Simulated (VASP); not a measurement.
```
CELL_PARAMETERS angstrom
      4.16443     0.00000     0.00000
      0.00000     4.16443     0.00000
      0.00000     0.00000     2.67413
ATOMIC_POSITIONS crystal
  Si 0.00000 0.00000 0.00000
  Si 0.50000 0.50000 0.50000
  O  0.30526 0.30526 0.00000
  O  0.80526 0.19474 0.50000
  O  0.19474 0.80526 0.50000
  O  0.69474 0.69474 0.00000
```

All values below come from PBEsol GGA, VASP's PBE PAW potentials (set 64) (plane waves; VASP). Settings: 620 eV cut-off, 5×5×8 Γ-centred mesh, Gaussian smearing of 0.050 eV, potentials Si O.

Q: The starting cell is already compressed, with a pressure of about 4.9 GPa. The ions, cell shape and volume at an external pressure of 10.0 GPa are relaxed. Predict the relaxed structure.

A: 
```
CELL_PARAMETERS angstrom
      4.14082     0.00000     0.00000
      0.00000     4.14082     0.00000
      0.00000     0.00000     2.66263
ATOMIC_POSITIONS crystal
  Si 0.00000 0.00000 0.00000
  Si 0.50000 0.50000 0.50000
  O  0.30464 0.30464 0.00000
  O  0.80464 0.19536 0.50000
  O  0.19536 0.80464 0.50000
  O  0.69536 0.69536 0.00000
```
Space group P4_2/mnm (136), at a tolerance of 0.03 Å.

Q: How do energy and volume change from the first to the last step?

A: The energy (σ→0) changes by +5.5 meV/atom and the volume by -1.6 %, in 5 ionic steps.

The compound is SiO2 in the rutile structure, stishovite, a high-pressure form. This run relaxes it under an external pressure of 10 GPa. Symmetry was kept, so distortions that lower it aren't found.
